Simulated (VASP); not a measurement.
Here is the system, a cell already compressed to about 30 GPa:

```
CuGaSe2
1.0
   -2.60154     2.60154     5.14906
    2.60154    -2.60154     5.14906
    2.60154     2.60154    -5.14906
Ga Cu Se
2 2 4
Direct
  0.50000   0.50000   0.00000
  0.25000   0.75000   0.50000
  0.00000   0.00000   0.00000
  0.75000   0.25000   0.50000
  0.87500   0.88414   0.50914
  0.11586   0.62500   0.99086
  0.37500   0.36586   0.49086
  0.63414   0.12500   0.00914
```

All values below come from PBE GGA, VASP's PBE PAW potentials (set 64) (plane waves; VASP). Run with 500 eV cut-off, 6×6×6 Γ-centred mesh, Gaussian smearing of 0.050 eV, potentials Ga_d Cu Se.

Energy and stress use the plane-wave basis of the starting cell.

### Question
The ions, cell shape and volume at an external pressure of 45.0 GPa are relaxed. What does this cell relax into?

### Answer

```
CuGaSe2
1.0
   -2.54163     2.54163     5.02471
    2.54163    -2.54163     5.02471
    2.54163     2.54163    -5.02471
Ga Cu Se
2 2 4
Direct
  0.50000   0.50000   0.00000
  0.25000   0.75000   0.50000
  0.00000   0.00000   0.00000
  0.75000   0.25000   0.50000
  0.87500   0.88459   0.50959
  0.11541   0.62500   0.99041
  0.37500   0.36541   0.49041
  0.63459   0.12500   0.00959
```
Space group I-42d (122), at a tolerance of 0.03 Å.

### Question
How do energy and volume change from the first to the last step?

### Answer
The energy (σ→0) changes by +276.3 meV/atom and the volume by -6.9 %, in 8 ionic steps.

The compound is CuGaSe2 in the chalcopyrite structure. This run relaxes it under an external pressure of 45 GPa, where denser structures such as rocksalt-like ones are expected to be more stable; they weren't tried here. Symmetry was kept, so distortions that lower it aren't found.
